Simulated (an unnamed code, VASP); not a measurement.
## LaH3: VASP beside the unnamed code

Aim: how closely do two programs agree when they are given the same cell, functional and k mesh? The cell is generated by rule, not measured, and may not be a known phase. The two relaxations start from unlike cells of this crystal (the structure described is the unnamed code's start), so only their ends are compared.

Main program and level: unnamed code; plane waves, with VASP 6.6.1 beside it; PBE.

The structure was built from a prototype and need not be the compound's stable phase.

**1. The structure**

It takes space group P-4m2 (No. 115, tetragonal). Conventional cell: a = 4.631 Å, b = 4.631 Å, c = 4.631 Å, α = 90.00°, β = 90.00°, γ = 90.00°. Nearest to La lie 6 H at 2.32 to 2.34 Å. H has 2 La at 2.34 Å nearest. Nearest to H lie 2 La at 2.32 Å. Farther neighbours are not listed.

**2. The unnamed code: relaxation of cell and atoms, PBE**

The unnamed code runs on its default PAW (the set named soft_2) files.

The relaxed volume is the usual yardstick between codes: in a stiff, nearly cubic crystal its relative difference is about their pressure difference at one cell divided by the bulk modulus.

input.yaml

```yaml
crystal:
  lattice:
    - [4.6307254112, 0.0, 0.0]
    - [0.0, 4.6307254112, 0.0]
    - [0.0, 0.0, 4.6307254112]
  atoms:
    - { symbol: La, position: [0.0, 0.0, 0.0] }
    - { symbol: H, position: [0.5, 0.0691036439, 0.0] }
    - { symbol: H, position: [0.0, 0.5, 0.0] }
    - { symbol: H, position: [0.0, -0.0691036439, 0.5] }
kpoints:
  mp_grid: { grid: [8, 8, 8] }
hamiltonian:
  xc: pbe
scf:
  occupations: { method: fixed }
output:
  forces: true
  stress: true
  eigenvalues: true
relax:
  adjacent_minimum: "off"
  f_tol: 0.002
  max_steps: 120
  cell: { stress_tol: 0.03 }
```

On the command line:

```sh
$ dft run input.yaml --threads 4 --pin off --max-ram 7168MiB --backend cpu --events-out ev --progress --plain --runs-dir out
```

Numbers of over 12 decimals in the logs are rounded to 6 here.

The log of the run:

```text
Engine: dft, aarch64-unknown-linux-gnu
Pseudopotentials: kind: paw
Pseudopotential: La, paw, valence charge 11, recommended cutoff 420 eV (normal), La.paw
Pseudopotential: H, paw, valence charge 1, recommended cutoff 420 eV (normal), H.paw
Functional definition: PBE
  parameter kappa = 0.804
  parameter beta = 0.066725
  exchange = pbe_x(kappa = kappa, mu = beta*pi^2/3)
  correlation = pbe_c(beta = beta)
Crystal: 4 atoms, lattice volume = 99.300 Å³
Basis set: ecut = 420 eV, 1935 PW (Γ), exchange–correlation on 64×64×64 points (8 copies of the dense FFT grid, shifted against one another)
Bands: 11, of which v1, the nominal top of the filled ones, is band 7 counted from 1 (6 counted from 0)
Symmetry: 8 space group operations
Space group: P-4m2 (ITA 115), of the structure as read, at distance tolerance 4.6e-5 Å
k-points: 75 of 512 (time reversal used)
Non-local potential: La, projectors of the file, l = 0: 3, l = 1: 2, l = 2: 2, l = 3: 3
Non-local potential: H, projectors of the file, l = 0: 2, l = 1: 1
PAW form: soft (Blöchl's): semilocal exchange-correlation on the pseudo side does not see the compensation charge
PAW one-centre angular grid: La, 590 points (default); XC on 64 Gauss nodes
PAW one-centre angular grid: H, 110 points (default); XC on 64 Gauss nodes
Initial density: superposition of atomic densities (neutral atoms: chi_scale 0, normalization atom), corrected by the library's trained network
Initial wavefunctions: pseudopotential atomic-orbital guess
Functional: x = pbe(κ = 0.804, μ = 0.219515), c = pbe(β = 0.066725)
SCF iter   1: F=—  HF=-6298.252338 eV  |F-HF|=—  |Δ(HF+E_count)|=         —  Δρ=7.14e-3  dr2=5.69e-2  ethr=1.77e-3  ⟨swp⟩=3.1  Hψ=3940  notcnv=0  defer=9
preconditioner: auto → Resta (q_TF=auto, 1.968 Å⁻¹)  ε∞=5.2  [insulator: Δε(μ)=2.269 eV  Ē_g=4.477 eV  n_scr=18 (ndim 8)  ℏωp=9.1 eV  f_vac=0.151  ε∞_Penn≈5.2]
SCF iter   2: F=—  HF=-6298.236996 eV  |F-HF|=—  |Δ(HF+E_count)|=   1.53e-2  Δρ=2.73e-3  dr2=9.30e-3  ethr=4.07e-4  ⟨swp⟩=3.7  Hψ=2253  notcnv=0  defer=76
SCF iter   3: F=—  HF=-6298.235970 eV  |F-HF|=—  |Δ(HF+E_count)|=   1.03e-3  Δρ=7.98e-4  dr2=1.44e-3  ethr=6.64e-5  ⟨swp⟩=3.1  Hψ=1420  notcnv=0  defer=118
SCF iter   4: F=—  HF=-6298.236147 eV  |F-HF|=—  |Δ(HF+E_count)|=   1.77e-4  Δρ=1.84e-4  dr2=6.09e-5  ethr=1.03e-5  ⟨swp⟩=2.9  Hψ=1385  notcnv=0  defer=136
SCF iter   5: F=—  HF=-6298.236266 eV  |F-HF|=—  |Δ(HF+E_count)|=   1.19e-4  Δρ=6.40e-5  dr2=6.09e-6  ethr=4.35e-7  ⟨swp⟩=2.2  Hψ=1474  notcnv=0  defer=137
SCF iter   6: F=—  HF=-6298.236283 eV  |F-HF|=—  |Δ(HF+E_count)|=   1.65e-5  Δρ=1.66e-5  dr2=5.45e-7  ethr=4.35e-8  ⟨swp⟩=2.1  Hψ=1224  notcnv=0  defer=143
SCF iter   7: F=-6298.236287 eV  HF=-6298.236287 eV  |F-HF|=2.15e-7  |Δ(HF+E_count)|=   4.57e-6  Δρ=3.98e-6  dr2=1.97e-8  ethr=7.14e-10  ⟨swp⟩=8.1  Hψ=4958  notcnv=0
SCF 1 converged in 7 iterations: F = -6298.236287 eV  dr2 = 1.97e-8
  greatest PAW one-centre occupation: 0.973 electrons in one spin orbital (limit 2), on the La atom at site 0 (counted from 0), in its partial waves of l = 0
relax step   1: F+E_penalty+E_count = -6298.23628735 eV  Δ(F+E_penalty+E_count) = +0.000e0 eV  max|allowed force component| = 1.055e-2 eV/Å  Δτ_max = 0.0000 Å  P = -0.688 GPa  Ω = 99.300 Å³  (7 SCF iters, dr2 threshold 1.00e-7 eV, accepted)
[...]
relax step   4: F+E_penalty+E_count = -6298.25610734 eV  Δ(F+E_penalty+E_count) = -1.681e-3 eV  max|allowed force component| = 1.289e-2 eV/Å  Δτ_max = 0.0742 Å  P = +0.031 GPa  Ω = 93.364 Å³  energy of the carried Pulay correction = +2.143e-3 eV  (6 SCF iters, dr2 threshold 4.00e-7 eV, accepted)
[...]
relax step   5: F+E_penalty+E_count = -6298.25660010 eV  Δ(F+E_penalty+E_count) = -4.928e-4 eV  max|allowed force component| = 1.991e-3 eV/Å  Δτ_max = 0.0252 Å  P = +0.008 GPa  Ω = 92.903 Å³  energy of the carried Pulay correction = +2.315e-3 eV  (6 SCF iters, dr2 threshold 1.04e-8 eV, accepted)
[...]
relax step   6: F+E_penalty+E_count = -6298.25663060 eV  Δ(F+E_penalty+E_count) = -3.050e-5 eV  max|allowed force component| = 1.431e-4 eV/Å  Δτ_max = 0.0041 Å  P = -0.000 GPa  Ω = 92.838 Å³  energy of the carried Pulay correction = +2.339e-3 eV  (7 SCF iters, accepted)
[...]
relax step   7: F+E_penalty+E_count = -6298.25463362 eV  Δ(F+E_penalty+E_count) = +1.997e-3 eV  max|allowed force component| = 5.922e-5 eV/Å  Δτ_max = 0.0000 Å  P = -0.016 GPa  Ω = 92.838 Å³  stress off target by 1.80e-2 GPa  SCF on the basis re-selected at this cell (its energy is not comparable with the rows above)  (5 SCF iters)
basis re-selected at this cell: Δ(F+E_penalty+E_count) = +1.997e-3 eV, ΔP = -0.015 GPa vs the last step (what re-selecting the basis moved, of the pressure what is left beyond the Pulay correction that the steps carried, after the strain that the cell walked since its last selection, with what the two solves' SCF thresholds leave and, on support functions, any second-order correction that the steps lacked; it is no m [...]
SCF converged after 5 iterations
Free energy (F): -6298.254634 eV
Harris-Foulkes:  -6298.254634 eV  (|F-HF|=7.28e-12)
Internal energy: -6298.254634 eV  (E = F + TS)
E sigma→0 (E₀):  -6298.254634 eV
Fermi energy:    1.389003 eV
--- Per-component energies (eV) ---
  E_band       = -144.096914
  E_kinetic    = 229.803207
  E_local      = -702.817304  (includes V_loc(G=0)·N_el)
  E_nonlocal   = 100.615252
  E_hartree    = 237.435398
  E_xc         = -164.841501
  E_vxc        = -180.121423  (∫ρ·V_xc dr)
  E_paw        = -5418.571840  (= ΣΔE_a)
  E_vpaw       = -66.443876  (= ΣTr[D̂ρ^β])
  E_aug_tail   = -0.003598  (compensation charges beyond the density's cutoff)
  E_ewald      = -579.874248
  E_smearing   = -0.000000  (= −TS)
  E_closure    = 0.000000  (closes the sum)
  Σ components = -6298.254634   (vs F -6298.254634, Δ=0.00e0)
--- Forces (eV/Å), atoms counted from 1 ---
  atom   1  La     0.00000000     0.00000000    -0.00000000
  atom   2  H      0.00000000    -0.00005922    -0.00000000
  atom   3  H      0.00000000     0.00000000    -0.00000000
  atom   4  H      0.00000000     0.00005922     0.00000000
  max |Σ_I F_I| component: 4.89e-17 eV/Å
--- Stress (GPa, compression-positive) ---
       -0.017991      -0.000000       0.000000
       -0.000000      -0.011501       0.000000
        0.000000       0.000000      -0.017991
  P = ⅓ Tr σ = -0.0158 GPa (-0.158 kbar)
--- Band table (eV; the first three rows and the last of 75) ---
  k-point 0: bands = [... 3 lower, -13.7885, -1.6063, -0.7681, -0.5800, 4.4065, 4.4349, 4.4349, 4.4844]
  k-point 1: bands = [... 3 lower, -13.7857, -1.5085, -0.6812, -0.5170, 4.3996, 4.4328, 4.4423, 4.4789]
  k-point 2: bands = [... 3 lower, -13.7803, -1.3242, -0.5915, -0.1474, 4.3620, 4.4378, 4.4443, 4.4653]
  k-point 74: bands = [... 3 lower, -13.9711, 0.8455, 0.8455, 1.3890, 3.5855, 4.0431, 4.0431, 4.4052]
--- Relaxed structure (6 steps of the walk, 6 accepted, 1 SCFs on fresh bases) ---
  F+E_penalty+E_count = -6298.25463362 eV   max|allowed force component| = 5.922e-5 eV/Å   (the final SCF, on the basis selected at the relaxed cell)
  cell:  # Å, volume = 92.8385 Å³
    - [4.508243, 0, 0]
    - [0, 4.567865, 0.0]
    - [0, 0.0, 4.508243]
  atoms:
    - { symbol: La, position: [0, -7.492232088653572e-19, 0] }
    - { symbol: H, position: [0.5, 0.114572, 0] }
    - { symbol: H, position: [0, 0.5, 0.0] }
    - { symbol: H, position: [0, -0.114572, 0.5] }
```

It took 16 s on 4 threads of Arm Neoverse V2, shared host; peak memory 0.48 GiB.

In the SCF lines HF is the Harris–Foulkes energy and dr2 the Hartree energy of the density residual, in eV; the loop may stop once dr2 is under the threshold and the program's other checks hold. Hψ counts applications of the Hamiltonian.

**3. VASP: relaxation of cell and atoms, PBE**

Its own start cell and the same functional and mesh now go to VASP, with its own data sets.

Lines of VASP's logs that name or quote its potential files are left out.

INCAR

```
SYSTEM = LaH3
PREC = Accurate
ENCUT = 500
EDIFF = 1E-07
NELM = 200
ISMEAR = 0
SIGMA = 0.01
LREAL = .FALSE.
ALGO = Normal
GGA = PE
NBANDS = 13
LASPH = .TRUE.
LORBIT = 11
LWAVE = .FALSE.
LCHARG = .FALSE.
ISIF = 3
IBRION = 2
NSW = 80
EDIFFG = -0.005
GGA_COMPAT = .FALSE.
NELMIN = 4
EFERMI = MIDGAP
LMAXMIX = 6
KPAR = 2
```

POSCAR

```
LaH3
1.0
    4.4974118726      0.0000000000      0.0000000000
    0.0000000000      4.5617500177      0.0000000000
    0.0000000000      0.0000000000      4.4974118726
La H
1 3
Direct
    0.0000000000      0.0000000000      0.0000000000
    0.5000001080      0.1162039114      0.0000000000
    0.0000000000      0.5000001080      0.0000000000
    0.0000000000      0.8837960886      0.5000001080
```

KPOINTS

```
Automatic mesh
0
Gamma
8 8 8
0 0 0
```

Potentials, in the order of the species: La and H (PBE family, release 64).

On the command line:

```sh
$ mpirun -np 2 vasp_std
```

The log of the run:

```text
[banner, memory and clock lines left out]
running    2 mpi-ranks, on    1 nodes
 distrk:  each k-point on    1 cores,    2 groups
 distr:  one band on    1 cores,    1 groups

 POSCAR found type information on POSCAR LaH
 POSCAR found :  2 types and       4 ions
 LDA part: xc-table for (Slater+PW92), standard interpolation
 POSCAR, INCAR and KPOINTS ok, starting setup
 FFT: planning ... GRIDC
 FFT: planning ... GRID_SOFT
 FFT: planning ... GRID
 WAVECAR not read
 entering main loop
       N       E                     dE             d eps       ncg     rms          rms(c)
DAV:   1     0.133426764946E+03    0.13343E+03   -0.46449E+03  1950   0.110E+03
DAV:   2    -0.430446279093E+01   -0.13773E+03   -0.13133E+03  3024   0.180E+02
DAV:   3    -0.165308590177E+02   -0.12226E+02   -0.11931E+02  2603   0.974E+01
DAV:   4    -0.171686715502E+02   -0.63781E+00   -0.63728E+00  3619   0.179E+01
DAV:   5    -0.171849091137E+02   -0.16238E-01   -0.16233E-01  3089   0.288E+00    0.688E+00
DAV:   6    -0.159008957261E+02    0.12840E+01   -0.16080E+00  3210   0.704E+00    0.337E+00
DAV:   7    -0.155620709386E+02    0.33882E+00   -0.13845E+00  2975   0.584E+00    0.884E-01
DAV:   8    -0.155945900694E+02   -0.32519E-01   -0.13474E-01  3753   0.415E+00    0.318E-01
DAV:   9    -0.155990158469E+02   -0.44258E-02   -0.19544E-02  3327   0.148E+00    0.163E-01
DAV:  10    -0.156001409136E+02   -0.11251E-02   -0.35540E-03  2834   0.414E-01    0.631E-02
DAV:  11    -0.156007084153E+02   -0.56750E-03   -0.11872E-03  3331   0.248E-01    0.338E-02
DAV:  12    -0.156007532385E+02   -0.44823E-04   -0.54650E-04  3648   0.221E-01    0.188E-02
DAV:  13    -0.156007650638E+02   -0.11825E-04   -0.92879E-05  3168   0.929E-02    0.218E-03
DAV:  14    -0.156007658798E+02   -0.81600E-06   -0.37077E-06  3735   0.154E-02    0.131E-03
DAV:  15    -0.156007660704E+02   -0.19060E-06   -0.48366E-07  2911   0.495E-03    0.422E-04
DAV:  16    -0.156007660827E+02   -0.12255E-07   -0.62305E-08  3525   0.167E-03
   1 F= -.15600766E+02 E0= -.15600766E+02  d E =-.156008E+02
 curvature:   0.00 expect dE= 0.000E+00 dE for cont linesearch  0.000E+00
 trial: gam= 0.00000 g(F)=  0.504E-06 g(S)=  0.933E-05 ort = 0.000E+00 (trialstep = 0.100E+01)
 search vector abs. value=  0.983E-05
 bond charge predicted
       N       E                     dE             d eps       ncg     rms          rms(c)
DAV:   1    -0.156007954656E+02   -0.29395E-04   -0.71512E-04  3503   0.351E-01    0.221E-02
DAV:   2    -0.156007756883E+02    0.19777E-04   -0.55224E-05  3492   0.908E-02    0.898E-03
DAV:   3    -0.156007725367E+02    0.31516E-05   -0.20028E-05  3716   0.451E-02    0.278E-03
DAV:   4    -0.156007730650E+02   -0.52827E-06   -0.15626E-06  3479   0.140E-02    0.117E-03
DAV:   5    -0.156007732071E+02   -0.14211E-06   -0.35785E-07  3554   0.627E-03    0.767E-04
DAV:   6    -0.156007733668E+02   -0.15971E-06   -0.31646E-08  2972   0.212E-03    0.196E-04
DAV:   7    -0.156007733966E+02   -0.29772E-07   -0.91789E-09  2288   0.123E-03
   2 F= -.15600773E+02 E0= -.15600773E+02  d E =-.731394E-05
 trial-energy change:   -0.000007  1 .order   -0.000007   -0.000010   -0.000004
 step:   1.8046(harm=  1.8046)  dis= 0.00020  next Energy=   -15.600775 (dE=-0.887E-05)
 reached required accuracy - stopping structural energy minimisation
```

From OUTCAR (step 3):

```text
ion  position               nearest neighbor table
   1  0.000  0.000  0.000-   3 2.28   3 2.28
   2  0.500  0.116  0.000-
   3  0.000  0.500  0.000-   1 2.28   1 2.28
   4  0.000  0.884  0.500-

  LATTYP: Found a simple tetragonal cell.
 ALAT       =     4.4974118726
 C/A-ratio  =     1.0143055933

 Subroutine GETGRP returns: Found  8 space group operations
 (whereof  8 operations were pure point group operations)

The static configuration has the point symmetry D_2d.

 Found     75 irreducible k-points:

   k-points           NKPTS =     75   k-points in BZ     NKDIM =     75   number of bands    NBANDS=     13

   dimension x,y,z NGX =    36 NGY =   36 NGZ =   36
   dimension x,y,z NGXF=    72 NGYF=   72 NGZF=   72

   ENCUT  =  500.0 eV  36.75 Ry    6.06 a.u.   8.20  8.32  8.20*2*pi/ulx,y,z

   NELECT =      14.0000    total number of electrons

 k-points in reciprocal lattice and weights: Automatic mesh
   0.00000000  0.00000000  0.00000000       0.002
   0.12500000  0.00000000  0.00000000       0.008
   0.25000000  0.00000000  0.00000000       0.008
   0.37500000  0.00000000  0.00000000       0.008
   0.50000000  0.00000000  0.00000000       0.004
   0.00000000  0.12500000  0.00000000       0.004
   0.12500000  0.12500000  0.00000000       0.016
   0.25000000  0.12500000  0.00000000       0.016
   0.37500000  0.12500000  0.00000000       0.016
[...]
0.50000000  0.37500000  0.50000000       0.004
   0.50000000  0.50000000  0.50000000       0.002

 average (electrostatic) potential at core
       1-103.0800       2 -33.7418       3 -33.5245       4 -33.7418

 E-fermi :   0.9803

 k-point     1 :       0.0000    0.0000    0.0000
  band No.  band energies     occupation
    ...
      3     -15.1734      2.00000
      4     -15.1115      2.00000
      5      -2.9277      2.00000
      6      -2.0905      2.00000
      7      -1.8925      2.00000
      8       3.1795      0.00000
      9       3.2116      0.00000
     10       3.2116      0.00000
     11       3.2615      0.00000
     12       3.2769      0.00000
    ...

 k-point     2 :       0.1250    0.0000    0.0000
  band No.  band energies     occupation
    ...
      3     -15.1718      2.00000
      4     -15.1086      2.00000
      5      -2.8293      2.00000
      6      -2.0022      2.00000
      7      -1.8307      2.00000
      8       3.1711      0.00000
      9       3.2091      0.00000
     10       3.2187      0.00000
     11       3.2575      0.00000
     12       3.2680      0.00000
    ...

 k-point     3 :       0.2500    0.0000    0.0000
  band No.  band energies     occupation
    ...
      3     -15.1679      2.00000
      4     -15.1031      2.00000
      5      -2.6437      2.00000
      6      -1.9070      2.00000
      7      -1.4661      2.00000
      8       3.1284      0.00000
      9       3.2137      0.00000
     10       3.2201      0.00000
     11       3.2412      0.00000
     12       3.2838      0.00000
    ...

  Total       -0.0038231     -0.0095590     -0.0038231      0.0000000      0.0000000      0.0000000
  in kB       -0.0664191     -0.1660702     -0.0664191      0.0000000      0.0000000      0.0000000
  external PRESSURE =      -0.0996361 kB  Pullay stress =       0.0000000 kB

  energy-cutoff  :      500.00
  volume of cell :       92.22
      direct lattice vectors                 reciprocal lattice vectors
     4.496906631  0.000000000  0.000000000     0.222375086  0.000000000  0.000000000
     0.000000000  4.560402747  0.000000000     0.000000000  0.219278879  0.000000000
     0.000000000  0.000000000  4.496906631     0.000000000  0.000000000  0.222375086

 POSITION                                       TOTAL-FORCE (eV/Angst)
 -----------------------------------------------------------------------------------
      0.00000      0.00000      4.49691         0.000000      0.000000     -0.000000
      2.24845      0.53005      4.49691         0.000000      0.003175     -0.000000
      0.00000      2.28020      4.49691         0.000000      0.000000     -0.000000
      0.00000      4.03036      2.24845         0.000000     -0.003175      0.000000
 -----------------------------------------------------------------------------------
    total drift:                               -0.000006     -0.000004     -0.000006

  FREE ENERGIE OF THE ION-ELECTRON SYSTEM (eV)
  ---------------------------------------------------
  free  energy   TOTEN  =       -15.6007733966 eV

  energy  without entropy=      -15.6007733966  energy(sigma->0) =      -15.60077340

 reached required accuracy - stopping structural energy minimisation

 total charge
# of ion       s       p       d       f       tot
--------------------------------------------------
    1        2.028   5.678   0.543   0.144   8.394
    2        0.548   0.002   0.000   0.000   0.550
    3        0.555   0.002   0.000   0.000   0.557
    4        0.548   0.002   0.000   0.000   0.550
--------------------------------------------------
tot          3.679   5.683   0.543   0.144  10.050

[... 3 further parts left out ...]
```

CONTCAR:

```
LaH3
   1.00000000000000
     4.4969066306146024    0.0000000000000000    0.0000000000000000
     0.0000000000000000    4.5604027472116959    0.0000000000000000
     0.0000000000000000    0.0000000000000000    4.4969066306146024
  La              H
     1     3
Direct
     0.0000000000000000    0.0000000000000000    1.0000000000000000
     0.5000001080000018    0.1162280928743851    1.0000000000000000
     0.0000000000000000    0.5000001080000018    1.0000000000000000
     0.0000000000000000    0.8837719071256149    0.5000001080000018
```

The run keeps the 8 symmetry operations of its start, so it cannot find a distortion of lower symmetry.

**4. Differences**

Known differences besides the potentials themselves: fixed occupations in the unnamed code, narrow Gaussian smearing in VASP; the cutoff is 420 eV in the unnamed code and 500 eV in VASP; the unnamed code adds a Pulay correction to the stress that steers its cell, VASP none. Total energies have different zeros and are not compared.

Both answers:

```csv
quantity,unnamed code,VASP,difference
volume (Å³),92.84,92.22,+0.67 %
"edge a after relaxation, in the typed setting (Å)",4.508,4.497,+0.25 %
"edge b after relaxation, in the typed setting (Å)",4.568,4.560,+0.16 %
```

**5. What came out**

| Property | Result |
| --- | --- |
| difference in volume (relaxation of cell and atoms, PBE) | 0.67 % |

What this shows: The difference in volume is 0.67 % (relaxation of cell and atoms, PBE), within the 1.2 % picked in this series as the mark of a large difference, as far as the stopping tolerances let one tell. How closely two codes agree says nothing of how well the functional describes the real material.

[Lines on the potential files, build, host, timing and source positions are cut from VASP's logs without a mark.]

[Logs are printed without paths, hosts, clocks, repeated set-up lines and the standing remarks that a program may print on its own settings, such as how far it seeks lower states.]

[Hosts, paths, dates, database ids (printed as entryN), source tags and the programs' standing remarks are cut or masked in the printed files.]

[VASP runs that did not converge can be left out without a line of their own.]
